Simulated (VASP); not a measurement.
A VASP calculation is set up with these files.

**INCAR**
```
SYSTEM = InAs
PREC = Accurate
ENCUT = 400
EDIFF = 1E-6
NELM = 100
ALGO = Normal
LREAL = .FALSE.
LASPH = .TRUE.
ISMEAR = 0
SIGMA = 0.05
LMAXMIX = 4
LWAVE = .FALSE.
LCHARG = .FALSE.
ISIF = 2
METAGGA = R2SCAN
LEPSILON = .TRUE.
```

**KPOINTS**
```
Automatic mesh
0
Gamma
6 6 6
0 0 0
```

### POSCAR
```
InAs
1
    0.0000000000     3.0300000000     3.0300000000
    3.0300000000     0.0000000000     3.0300000000
    3.0300000000     3.0300000000     0.0000000000
In As
1 1
Direct
  0.0000000000   0.0000000000   0.0000000000
  0.2500000000   0.2500000000   0.2500000000
```

POTCAR, in this order: In_d As (PBE.64 set). Program: vasp_std.

### Question
Read the input: which fault does this run have?
A. one atom is typed twice, on or next to the same site
B. a line-mode KPOINTS file was used for a self-consistent run
C. NELM is too small, so the electronic loop ends before EDIFF is met
D. LEPSILON was set with a meta-GGA

### Answer
D, LEPSILON was set with a meta-GGA. VASP stops with an error: You have switched on METAGGA and linear-response routines. This combination is currently not supported. If you have selected LEPSILON=.TRUE., you can try using LCALCEPS=.TRUE. instead. In all other cases, VASP will stop. SOOO sorry... ----> I REFUSE TO CONTINUE WITH THIS SICK JOB ... BYE!!! <----

To get past the error, use a GGA with LEPSILON, or finite fields (LCALCEPS) with the meta-GGA. Both need a gap, and PBE gives this cell none on this mesh, so a dielectric constant from PBE would not be reliable here. The plain static run on this cell (PBE GGA, plane waves, VASP's PBE PAW potentials (set 64)) converges, and its OSZICAR ends with
```
   1 F= -.76625423E+01 E0= -.76623637E+01  d E =-.357089E-03
```

The compound is InAs in the zinc blende structure. The cell was not relaxed at this level.
